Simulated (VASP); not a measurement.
Method: PBE GGA, VASP's PBE PAW potentials (set 64) (plane waves; VASP 6.6.1).

A VASP calculation is set up with these files.

KPOINTS:
```
Automatic mesh
0
Gamma
6 6 6
0 0 0
```

File POSCAR:
```
CdF2
1
    0.0000000000     2.6950000000     2.6950000000
    2.6950000000     0.0000000000     2.6950000000
    2.6950000000     2.6950000000     0.0000000000
Cd F
1 2
Direct
 -0.0129870130   0.0129870130   0.0315398887
  0.2500000000   0.2500000000   0.2500000000
  0.7500000000   0.7500000000   0.7500000000
```

**INCAR**
```
SYSTEM=CdF2
PREC=Accurate; ENCUT=520; LREAL=F
LASPH=T
EDIFF=1E-6; NELM=100; ALGO=Normal
LMAXMIX=4
ISMEAR=0; SIGMA=0.05
GGA=PE
IBRION=2; NSW=40; ISIF=2
EDIFFG=-0.01
LWAVE=F; LCHARG=F
```

POTCAR, in this order: Cd F (PBE.64 set). Program: vasp_std.

### Question
Estimate the energy per atom (σ→0).

### Answer

```json
{
 "energy per atom (σ→0)": "-3620 meV/atom"
}
```

File OSZICAR:
```
...
   5 F= -.10860926E+02 E0= -.10860926E+02  d E =-.508420E-03
       N       E                     dE             d eps       ncg     rms          rms(c)
DAV:   1    -0.108603856525E+02    0.53953E-03   -0.48633E-01  2312   0.647E+00    0.993E-02
DAV:   2    -0.108611908847E+02   -0.80523E-03   -0.84126E-03  2483   0.836E-01    0.465E-02
DAV:   3    -0.108611706758E+02    0.20209E-04   -0.24339E-05  2735   0.623E-02    0.304E-02
DAV:   4    -0.108611593749E+02    0.11301E-04   -0.35642E-05  2584   0.714E-02    0.422E-03
DAV:   5    -0.108611602769E+02   -0.90199E-06   -0.86096E-06  2368   0.249E-02
   6 F= -.10861160E+02 E0= -.10861160E+02  d E =-.742957E-03
```

The compound is CdF2 in the fluorite structure. In the starting cell atoms are displaced from their ideal sites. This run relaxes the ions in a fixed cell. Symmetry was kept, so distortions that lower it aren't found.
